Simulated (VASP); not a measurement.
Output of a VASP run:

File OSZICAR:
```
       N       E                     dE             d eps       ncg     rms          rms(c)
DAV:   1     0.124162661002E+03    0.12416E+03   -0.11256E+04  3828   0.188E+03
DAV:   2    -0.101962622239E+01   -0.12518E+03   -0.12095E+03  3948   0.336E+02
DAV:   3    -0.511191559504E+01   -0.40923E+01   -0.40819E+01  4550   0.708E+01
DAV:   4    -0.513741764593E+01   -0.25502E-01   -0.25500E-01  4494   0.487E+00
DAV:   5    -0.513769978733E+01   -0.28214E-03   -0.28214E-03  4592   0.523E-01    0.799E+00
DAV:   6    -0.472235495960E+01    0.41534E+00   -0.14587E+00  3857   0.143E+01    0.512E+00
DAV:   7    -0.469709936731E+01    0.25256E-01   -0.35908E-02  5166   0.425E+00    0.275E+00
DAV:   8    -0.468891214757E+01    0.81872E-02   -0.11226E-02  4402   0.123E+00    0.154E-01
DAV:   9    -0.468892941276E+01   -0.17265E-04   -0.46079E-04  4267   0.250E-01    0.769E-02
DAV:  10    -0.468893660352E+01   -0.71908E-05   -0.74280E-05  4760   0.126E-01    0.177E-02
DAV:  11    -0.468893762764E+01   -0.10241E-05   -0.17554E-05  4403   0.106E-01    0.797E-03
DAV:  12    -0.468893717133E+01    0.45631E-06   -0.16644E-06  4844   0.387E-02    0.240E-03
DAV:  13    -0.468893710932E+01    0.62006E-07   -0.10956E-07  2177   0.390E-03
   1 F= -.46889371E+01 E0= -.46887650E+01  d E =-.516417E-03
```

OUTCAR:
```
------------------------ aborting loop because EDIFF is reached ----------------------------------------
  FORCE on cell =-STRESS in cart. coord.  units (eV):
  Direction    XX          YY          ZZ          XY          YZ          ZX
  --------------------------------------------------------------------------------------
  Total        0.5547837      0.1626121      0.5547837      0.0000000      0.0000000      0.0000000
  in kB       27.5604337      8.0782123     27.5604337      0.0000000      0.0000000      0.0000000
  external PRESSURE =      21.0663599 kB  Pullay stress =       0.0000000 kB
  volume of cell :       32.25
      direct lattice vectors                 reciprocal lattice vectors
     3.183093677  0.000000000  0.000000000     0.314159777  0.000000000  0.000000000
     0.000000000  3.183093677  0.000000000     0.000000000  0.314159777  0.000000000
     0.000000000  0.000000000  3.183093677     0.000000000  0.000000000  0.314159777
 POSITION                                       TOTAL-FORCE (eV/Angst)
 -----------------------------------------------------------------------------------
      1.59155      1.79155      1.59155         0.000000     -0.611369     -0.000000
      0.00000      0.00000      0.00000        -0.000000      0.611369      0.000000
 -----------------------------------------------------------------------------------
    total drift:                                0.000000     -0.000118      0.000003
  FREE ENERGIE OF THE ION-ELECTRON SYSTEM (eV)
  ---------------------------------------------------
  free  energy   TOTEN  =        -4.6889371093 eV

  energy  without entropy=       -4.6884206923  energy(sigma->0) =       -4.68876497
```
(Selected blocks of OUTCAR.)

### POSCAR
```
AuZn
1
    3.1830936767     0.0000000000     0.0000000000
    0.0000000000     3.1830936767     0.0000000000
    0.0000000000     0.0000000000     3.1830936767
Zn Au
1 1
Direct
  0.5000000000   0.5628319554   0.5000000000
  0.0000000000   0.0000000000   0.0000000000
```

Problem. Write an INCAR and KPOINTS that could have produced this output.

Solution. This is not unique; one that fits is the input of the run itself, PBE GGA, plane waves, VASP's PBE PAW potentials (set 64).

**KPOINTS**
```
Automatic mesh
0
Gamma
10 10 10
0 0 0
```

### INCAR
```
EDIFF = 1E-7
NELM = 100   # most electronic steps
LREAL = .FALSE.   # projection in real space or not
LCHARG = .FALSE.
PREC = Accurate
LWAVE = .FALSE.
ENCUT = 480
ISMEAR = 1   # Methfessel-Paxton
ISIF = 2
ALGO = Normal
SIGMA = 0.1   # width (eV)
SYSTEM = AuZn
LASPH = .TRUE.   # aspherical one-centre terms
LMAXMIX = 6
GGA = PE
```

POTCAR, in this order: Zn Au (PBE.64 set). Program: vasp_std.

The compound is AuZn in the CsCl type structure. This cell was strained or had an atom moved on purpose. The electron count is odd and the run is not spin-polarised, which forces a metal.
